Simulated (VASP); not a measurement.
Calculation: PBE GGA, VASP's PBE PAW potentials (set 64) (plane waves; VASP 6.6.1).

Gaps are without spin-orbit coupling.

```json
{
  "volume_per_atom": "20.47 Å³/atom",
  "band gap (over mesh and band path)": "1.16 eV",
  "smallest direct gap (over mesh and band path)": "1.20 eV"
}
```

Which relaxed crystal gives these values?
(A) CsBr, Pm-3m (221)
(B) CsI, Pm-3m (221)
(C) CsPbCl3, Pm-3m (221)
(D) ZnGeP2, I-42d (122)

D, ZnGeP2, I-42d (122)
